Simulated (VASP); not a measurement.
# SrCo2P2: convergence with the SCF solver and k-mesh, part 3 of 4

How sensitive are energy, pressure and forces of SrCo2P2 to the SCF solver and k-mesh? The series runs use r2SCAN. The start is a cell from a database of measured crystal structures.

VASP 6.6.1; r2SCAN, spin-polarised from a ferromagnetic start; plane waves and PAW (Sr_sv, Co, P).

Still holding for the runs below: The magnetic state follows from one typed start and may not be the lowest.

So far. Step 8 (SCF solver: AMIX = 0.8): Against the first of the series the energy stays within 0.01 meV an atom; the pressure moves by -0.08 GPa, after 23 cycles in 2.8 min. Step 9 (SCF solver: IMIX = 1, AMIX = 0.2): Against the first of the series the energy stays within 0.01 meV an atom; the pressure moves by -0.04 GPa, after 35 cycles in 4.1 min.

### Step 11. K-mesh: 2 2 2

This step: r2SCAN, spin-polarised from a ferromagnetic start; plane waves and PAW (Sr_sv, Co, P) (VASP 6.6.1).

The sum over the zone converges with the mesh, fast for insulators and slowly for metals.

Contents of INCAR:

```
SYSTEM = SrCo2P2
PREC = Accurate
ENCUT = 400
EDIFF = 1E-06
NELM = 100
ISMEAR = -1
SIGMA = 0.05
LREAL = .FALSE.
ALGO = Normal
METAGGA = R2SCAN
LASPH = .TRUE.
NBANDS = 30
ISPIN = 2
MAGMOM = 0 2 2 0 0
LMAXMIX = 4
LORBIT = 11
LWAVE = .FALSE.
LCHARG = .FALSE.
NCORE = 4
ISIF = 2
```

Contents of POSCAR:

```
SrCo2P2
1.0
    0.0000000000     -3.7940000000      0.0000000000
   -3.7940000000      0.0000000000      0.0000000000
    1.8970000000     -1.8970000000     -5.8050000000
Sr Co P
1 2 2
Direct
    0.0000000000      0.0000000000      0.0000000000
    0.7500000000      0.7500000000      0.5000000000
    0.2500000000      0.2500000000      0.5000000000
    0.3525000000      0.6475000000      0.2950000000
    0.6475000000      0.3525000000      0.7050000000
```

Contents of KPOINTS:

```
Automatic mesh
0
Gamma
2 2 2
0 0 0
```

The projector-augmented-wave data sets are Sr_sv, Co and P (PBE family, release 64).

The run is started by

```
mpirun -np 4 vasp_std
```

Log:

```text
[banner, memory and clock lines left out]
running    4 mpi-ranks, on    1 nodes
 distrk:  each k-point on    4 cores,    1 groups
 distr:  one band on    4 cores,    1 groups

 POSCAR found type information on POSCAR SrCoP
 POSCAR found :  3 types and       5 ions
 [... a notice as in an earlier step ...]

 LDA part: xc-table for (None), standard interpolation
 POSCAR, INCAR and KPOINTS ok, starting setup
 FFT: planning ... GRIDC
 FFT: planning ... GRID_SOFT
 FFT: planning ... GRID
 WAVECAR not read
 entering main loop
       N       E                     dE             d eps       ncg     rms          rms(c)
DAV:   1     0.199352807490E+03    0.19935E+03   -0.14676E+04   480   0.112E+03
DAV:   2    -0.569805930740E+02   -0.25633E+03   -0.24219E+03   498   0.284E+02
DAV:   3    -0.754319511151E+02   -0.18451E+02   -0.17920E+02   574   0.853E+01
DAV:   4    -0.763700971893E+02   -0.93815E+00   -0.93056E+00   852   0.167E+01
DAV:   5    -0.763813288732E+02   -0.11232E-01   -0.11225E-01   622   0.143E+00    0.315E+01
DAV:   6    -0.875619478431E+02   -0.11181E+02   -0.12705E+02   610   0.150E+02    0.481E+01
DAV:   7    -0.641528664927E+02    0.23409E+02   -0.39266E+01   590   0.934E+01    0.124E+01
DAV:   8    -0.639963774940E+02    0.15649E+00   -0.87227E+00   730   0.264E+01    0.664E+00
DAV:   9    -0.640298376429E+02   -0.33460E-01   -0.90696E-01   658   0.747E+00    0.424E+00
DAV:  10    -0.640489433001E+02   -0.19106E-01   -0.18428E-01   708   0.286E+00    0.268E+00
DAV:  11    -0.640598143543E+02   -0.10871E-01   -0.17173E-02   676   0.101E+00    0.181E+00
DAV:  12    -0.640621720020E+02   -0.23576E-02   -0.15215E-02   696   0.122E+00    0.592E-01
DAV:  13    -0.640632036692E+02   -0.10317E-02   -0.30159E-03   692   0.447E-01    0.263E-01
DAV:  14    -0.640631253327E+02    0.78337E-04   -0.38062E-04   632   0.155E-01    0.162E-01
DAV:  15    -0.640630811085E+02    0.44224E-04   -0.20946E-04   744   0.148E-01    0.687E-02
DAV:  16    -0.640630808733E+02    0.23517E-06   -0.80879E-05   746   0.738E-02    0.318E-02
DAV:  17    -0.640630825422E+02   -0.16689E-05   -0.14834E-05   634   0.233E-02    0.159E-02
DAV:  18    -0.640630838491E+02   -0.13068E-05   -0.18716E-06   496   0.974E-03    0.490E-03
DAV:  19    -0.640630842457E+02   -0.39668E-06   -0.34479E-07   342   0.390E-03
   1 F= -.64063084E+02 E0= -.64057304E+02  d E =-.115608E-01  mag=     0.8267
```

Elapsed: 27 s, on 4 MPI ranks of Intel Xeon Platinum 8124M at 3.00GHz (Skylake/Cascade Lake), shared host; peak memory 0.55 GiB.

OUTCAR, selected parts (step 11):

```text
   k-points           NKPTS =      4   k-points in BZ     NKDIM =      4   number of bands    NBANDS=     30

   NELECT =      38.0000    total number of electrons

 E-fermi :   7.5048

 spin component 1
 k-point     1 :       0.0000    0.0000    0.0000
  band No.  band energies     occupation
    ...
     15       5.3652      1.00000
     16       6.1156      1.00000
     17       6.2445      1.00000
     18       6.4234      1.00000
     19       6.4235      1.00000
     20       8.1292      0.00000
     21       9.2543      0.00000
     22       9.2543      0.00000
     23      10.1688      0.00000
     24      11.1665      0.00000
    ...

 k-point     2 :       0.5000    0.0000   -0.0000
  band No.  band energies     occupation
    ...
     14       4.7640      1.00000
     15       5.0859      1.00000
     16       5.1280      1.00000
     17       5.3487      1.00000
     18       5.6658      1.00000
     19       7.6374      0.06589
     20       7.7379      0.00936
     21       7.8340      0.00138
     22       8.6220      0.00000
     23      10.2967      0.00000
    ...

  Total       -3.0590711     -3.0590711     -2.5302043      0.0000000      0.0000000      0.0000000
  in kB      -58.6547621    -58.6547621    -48.5142478      0.0000000      0.0000000      0.0000000
  external PRESSURE =     -55.2745907 kB  Pullay stress =       0.0000000 kB

 POSITION                                       TOTAL-FORCE (eV/Angst)
 -----------------------------------------------------------------------------------
      0.00000      0.00000      0.00000        -0.000000      0.000000      0.000000
     -1.89700     -3.79400     -2.90250         0.000000     -0.000000      0.000000
      0.00000     -1.89700     -2.90250        -0.000000     -0.000000     -0.000000
     -1.89700     -1.89700     -1.71248         0.000000     -0.000000     -1.940167
      0.00000     -3.79400     -4.09252        -0.000000      0.000000      1.940167
 -----------------------------------------------------------------------------------
    total drift:                               -0.000000     -0.000000     -0.000000

  FREE ENERGIE OF THE ION-ELECTRON SYSTEM (eV)
  ---------------------------------------------------
  free  energy   TOTEN  =       -64.0630842457 eV

  energy  without entropy=      -64.0515234105  energy(sigma->0) =      -64.05730383

 magnetization (x)
# of ion       s       p       d       tot
------------------------------------------
    1       -0.001  -0.001  -0.010  -0.013
    2        0.006  -0.013   0.508   0.501
    3        0.006  -0.013   0.508   0.501
    4        0.002  -0.008   0.000  -0.007
    5        0.002  -0.008   0.000  -0.007
--------------------------------------------------
tot          0.014  -0.044   1.006   0.976

[... 6 parts as in an earlier step ...]

[... 11 further parts left out ...]
```

Numbers from this step:

| Item | Value |
| --- | --- |
| SCF cycles | 19 |
| irreducible k-points | 4 |
| free energy (TOTEN) | -64.0631 eV |
| energy at zero smearing | -64.0573 eV |
| Fermi energy | 7.505 eV |
| pressure | -5.527 GPa |
| moment of the cell, from the last line of the log | 0.8267 μB |

Spin moment in the PAW sphere by atom:

```tsv
atom	spin moment in the PAW sphere (μB)
Sr1	-0.013
Co2	0.501
Co3	0.501
P4	-0.007
P5	-0.007
```

The series starts at -12.8115 eV an atom and -5.53 GPa, after 19 cycles in 27 s.

### Step 12. K-mesh: 3 3 3

Changes to INCAR since step 11:

```diff
@@ -18,3 +18,4 @@
 LCHARG = .FALSE.
-NCORE = 4
+KPAR = 2
+NCORE = 2
 ISIF = 2
```

POSCAR is that of step 11.

Contents of KPOINTS:

```
Automatic mesh
0
Gamma
3 3 3
0 0 0
```

The run is started by

```
mpirun -np 4 vasp_std
```

Log:

```text
[banner, memory and clock lines left out]
running    4 mpi-ranks, on    1 nodes
[...]
[... a notice as in an earlier step ...]

 LDA part: xc-table for (None), standard interpolation
 POSCAR, INCAR and KPOINTS ok, starting setup
[...]
entering main loop
       N       E                     dE             d eps       ncg     rms          rms(c)
DAV:   1     0.205145158174E+03    0.20515E+03   -0.14359E+04   720   0.111E+03
DAV:   2    -0.562224065423E+02   -0.26137E+03   -0.24826E+03   756   0.285E+02
DAV:   3    -0.749225218458E+02   -0.18700E+02   -0.18108E+02   862   0.867E+01
DAV:   4    -0.758640861166E+02   -0.94156E+00   -0.93243E+00  1266   0.172E+01
[...]
DAV:  15    -0.636713509063E+02    0.17694E-04   -0.74008E-05  1098   0.791E-02    0.340E-02
DAV:  16    -0.636713535433E+02   -0.26369E-05   -0.22541E-05  1078   0.365E-02    0.149E-02
DAV:  17    -0.636713545192E+02   -0.97593E-06   -0.30157E-06   846   0.118E-02
   1 F= -.63671355E+02 E0= -.63660570E+02  d E =-.215684E-01  mag=     0.7031
```

Elapsed: 31 s, on 4 MPI ranks; peak memory 0.71 GiB; 2 min of CPU time.

From OUTCAR (step 12):

```text
  Total       -2.4979809     -2.4979809     -2.0630174      0.0000000      0.0000000     -0.0000000
  in kB      -47.8963949    -47.8963949    -39.5563852      0.0000000      0.0000000     -0.0000000
  external PRESSURE =     -45.1163917 kB  Pullay stress =       0.0000000 kB

 POSITION                                       TOTAL-FORCE (eV/Angst)
 -----------------------------------------------------------------------------------
      0.00000      0.00000      0.00000        -0.000000     -0.000000      0.000000
     -1.89700     -3.79400     -2.90250         0.000000      0.000000     -0.000000
      0.00000     -1.89700     -2.90250        -0.000000      0.000000      0.000000
     -1.89700     -1.89700     -1.71248        -0.000000      0.000000     -1.215080
      0.00000     -3.79400     -4.09252         0.000000     -0.000000      1.215080
 -----------------------------------------------------------------------------------
    total drift:                               -0.000000     -0.000000     -0.000000

  FREE ENERGIE OF THE ION-ELECTRON SYSTEM (eV)
  ---------------------------------------------------
  free  energy   TOTEN  =       -63.6713545192 eV

  energy  without entropy=      -63.6497861218  energy(sigma->0) =      -63.66057032

 magnetization (x)
# of ion       s       p       d       tot
------------------------------------------
    1        0.000  -0.001  -0.004  -0.005
    2        0.006  -0.011   0.410   0.404
    3        0.006  -0.011   0.410   0.404
    4        0.002  -0.005   0.000  -0.004
    5        0.002  -0.005   0.000  -0.004
--------------------------------------------------
tot          0.015  -0.033   0.816   0.797

[... 1 part as in an earlier step ...]

[... 2 further parts left out ...]
[key lines of the parts left out:]
E-fermi :   7.0742
```

Against the run before the energy moves by +79.35 meV an atom and the pressure by +1.02 GPa, after 17 cycles in 31 s.

### Step 13. K-mesh: 4 4 4

Changes to INCAR since step 12:

```diff
@@ -18,4 +18,3 @@
 LCHARG = .FALSE.
-KPAR = 2
-NCORE = 2
+KPAR = 4
 ISIF = 2
```

POSCAR is that of step 12.

Contents of KPOINTS:

```
Automatic mesh
0
Gamma
4 4 4
0 0 0
```

The run is started by

```
mpirun -np 4 vasp_std
```

Log:

```text
[... set-up lines as in an earlier step ...]
 entering main loop
       N       E                     dE             d eps       ncg     rms          rms(c)
DAV:   1     0.201151790269E+03    0.20115E+03   -0.14487E+04  1560   0.112E+03
DAV:   2    -0.563314740668E+02   -0.25748E+03   -0.24413E+03  1626   0.285E+02
DAV:   3    -0.750432933539E+02   -0.18712E+02   -0.18154E+02  1862   0.865E+01
DAV:   4    -0.759105147334E+02   -0.86722E+00   -0.85682E+00  2744   0.163E+01
[...]
DAV:  16    -0.636681914501E+02   -0.37282E-05   -0.59499E-05  2180   0.462E-02    0.287E-02
DAV:  17    -0.636681932728E+02   -0.18228E-05   -0.59088E-06  2072   0.159E-02    0.994E-03
DAV:  18    -0.636681939054E+02   -0.63254E-06   -0.66588E-07  1062   0.728E-03
   1 F= -.63668194E+02 E0= -.63655791E+02  d E =-.248049E-01  mag=     1.2386
```

Run time: 62 s. Hardware: 4 MPI ranks; peak memory 0.94 GiB.

OUTCAR, selected parts (step 13):

```text
  Total       -2.1554591     -2.1554591     -2.2297148      0.0000000      0.0000000      0.0000000
  in kB      -41.3288667    -41.3288667    -42.7526492      0.0000000      0.0000000      0.0000000
  external PRESSURE =     -41.8034609 kB  Pullay stress =       0.0000000 kB

 POSITION                                       TOTAL-FORCE (eV/Angst)
 -----------------------------------------------------------------------------------
      0.00000      0.00000      0.00000         0.000000     -0.000000      0.000000
     -1.89700     -3.79400     -2.90250         0.000000      0.000000     -0.000000
      0.00000     -1.89700     -2.90250        -0.000000     -0.000000      0.000000
     -1.89700     -1.89700     -1.71248         0.000000     -0.000000     -1.062917
      0.00000     -3.79400     -4.09252        -0.000000      0.000000      1.062917
 -----------------------------------------------------------------------------------
    total drift:                               -0.000000     -0.000000     -0.000000

  FREE ENERGIE OF THE ION-ELECTRON SYSTEM (eV)
  ---------------------------------------------------
  free  energy   TOTEN  =       -63.6681939054 eV

  energy  without entropy=      -63.6433890429  energy(sigma->0) =      -63.65579147

 magnetization (x)
# of ion       s       p       d       tot
------------------------------------------
    1        0.001   0.003   0.015   0.019
    2        0.009  -0.001   0.565   0.572
    3        0.009  -0.001   0.565   0.572
    4        0.004   0.013   0.000   0.017
    5        0.004   0.013   0.000   0.017
--------------------------------------------------
tot          0.027   0.025   1.145   1.198

[... 1 part as in an earlier step ...]

[... 2 further parts left out ...]
[key lines of the parts left out:]
E-fermi :   7.1182
```

Against the run before the energy moves by +0.96 meV an atom and the pressure by +0.33 GPa, after 18 cycles in 62 s.

### Step 14. K-mesh: 5 5 5

INCAR is that of step 13.

POSCAR is that of step 13.

Contents of KPOINTS:

```
Automatic mesh
0
Gamma
5 5 5
0 0 0
```

The run is started by

```
mpirun -np 4 vasp_std
```

Log:

```text
[... set-up lines as in an earlier step ...]
 entering main loop
       N       E                     dE             d eps       ncg     rms          rms(c)
DAV:   1     0.204039575890E+03    0.20404E+03   -0.14658E+04  2160   0.113E+03
DAV:   2    -0.559487675689E+02   -0.25999E+03   -0.24659E+03  2244   0.285E+02
DAV:   3    -0.749891153194E+02   -0.19040E+02   -0.18438E+02  2650   0.869E+01
DAV:   4    -0.759192368690E+02   -0.93012E+00   -0.92025E+00  3698   0.170E+01
[...]
DAV:  18    -0.636975826668E+02   -0.40501E-05   -0.10305E-05  3020   0.252E-02    0.130E-02
DAV:  19    -0.636975842593E+02   -0.15926E-05   -0.27136E-06  1934   0.166E-02    0.888E-03
DAV:  20    -0.636975842133E+02    0.46048E-07   -0.13541E-06  1438   0.110E-02
   1 F= -.63697584E+02 E0= -.63684304E+02  d E =-.265601E-01  mag=     0.9303
```

It took 81 s on 4 MPI ranks; peak memory 0.97 GiB; 5.3 min of CPU time.

OUTCAR, selected parts (step 14):

```text
  Total       -1.9431368     -1.9431368     -2.6914479      0.0000000     -0.0000000      0.0000000
  in kB      -37.2577886    -37.2577886    -51.6059390      0.0000000     -0.0000000      0.0000000
  external PRESSURE =     -42.0405054 kB  Pullay stress =       0.0000000 kB

 POSITION                                       TOTAL-FORCE (eV/Angst)
 -----------------------------------------------------------------------------------
      0.00000      0.00000      0.00000        -0.000000     -0.000000     -0.000000
     -1.89700     -3.79400     -2.90250         0.000000     -0.000000     -0.000000
      0.00000     -1.89700     -2.90250         0.000000      0.000000     -0.000000
     -1.89700     -1.89700     -1.71248         0.000000     -0.000000     -1.297112
      0.00000     -3.79400     -4.09252        -0.000000      0.000000      1.297112
 -----------------------------------------------------------------------------------
    total drift:                               -0.000000     -0.000000     -0.000000

  FREE ENERGIE OF THE ION-ELECTRON SYSTEM (eV)
  ---------------------------------------------------
  free  energy   TOTEN  =       -63.6975842133 eV

  energy  without entropy=      -63.6710240777  energy(sigma->0) =      -63.68430415

 magnetization (x)
# of ion       s       p       d       tot
------------------------------------------
    1       -0.000  -0.000  -0.002  -0.003
    2        0.007  -0.010   0.506   0.502
    3        0.007  -0.010   0.506   0.502
    4        0.002   0.004   0.000   0.006
    5        0.002   0.004   0.000   0.006
--------------------------------------------------
tot          0.018  -0.012   1.009   1.015

[... 1 part as in an earlier step ...]

[... 2 further parts left out ...]
[key lines of the parts left out:]
E-fermi :   7.0998
```

Against the run before the energy moves by -5.70 meV an atom and the pressure by -0.02 GPa, after 20 cycles in 81 s.

### Step 15. K-mesh: 7 7 7

INCAR is that of step 14.

POSCAR is that of step 14.

Contents of KPOINTS:

```
Automatic mesh
0
Gamma
7 7 7
0 0 0
```

The run is started by

```
mpirun -np 4 vasp_std
```

Log:

```text
[... set-up lines as in an earlier step ...]
 entering main loop
       N       E                     dE             d eps       ncg     rms          rms(c)
[... 18 cycles as in an earlier step ...]
   1 F= -.63705701E+02 E0= -.63695584E+02  d E =-.202346E-01  mag=     1.0615
```

Elapsed: 2.3 min, on 4 MPI ranks; peak memory 1.1 GiB.

Parts of OUTCAR (step 15):

```text
[... 7 parts as in an earlier step ...]

[... 1 further part left out ...]
[key lines of the parts left out:]
E-fermi :   7.1175
```

Against the run before the energy moves by -2.26 meV an atom and the pressure by -0.05 GPa, after 18 cycles in 2.3 min.

### Step 16. K-mesh: 9 9 9

INCAR is that of step 15.

POSCAR is that of step 15.

Contents of KPOINTS:

```
Automatic mesh
0
Gamma
9 9 9
0 0 0
```

The run is started by

```
mpirun -np 4 vasp_std
```

Log:

```text
[... set-up lines as in an earlier step ...]
 entering main loop
       N       E                     dE             d eps       ncg     rms          rms(c)
DAV:   1     0.205603018779E+03    0.20560E+03   -0.14592E+04  9000   0.113E+03
DAV:   2    -0.557750173453E+02   -0.26138E+03   -0.24757E+03  9228   0.286E+02
DAV:   3    -0.749747623617E+02   -0.19200E+02   -0.18575E+02 11074   0.870E+01
DAV:   4    -0.759040167362E+02   -0.92925E+00   -0.91932E+00 15472   0.170E+01
[...]
DAV:  16    -0.636983026295E+02   -0.79622E-05   -0.56853E-05 10478   0.447E-02    0.356E-02
DAV:  17    -0.636983045076E+02   -0.18781E-05   -0.54567E-06 11842   0.215E-02    0.117E-02
DAV:  18    -0.636983050012E+02   -0.49362E-06   -0.85999E-07  6088   0.742E-03
   1 F= -.63698305E+02 E0= -.63686005E+02  d E =-.245999E-01  mag=     0.9942
```

The job ended after 4 min (4 MPI ranks; peak memory 1.4 GiB; 16 min of CPU time).

[end of part 3 of 4]

[Lines on the potential files, build, host, timing and source positions are cut from VASP's logs without a mark.]

[Logs are printed without paths, hosts, clocks, repeated set-up lines and the standing remarks that a program may print on its own settings, such as how far it seeks lower states.]

[Hosts, paths, dates, database ids (printed as entryN), source tags and the programs' standing remarks are cut or masked in the printed files.]

[A measured line is paired with the nearest computed mode of its activity, which favours agreement.]

[In band tables of VASP the shares of atoms and orbitals are scaled to a sum of 1 inside the atoms' spheres.]
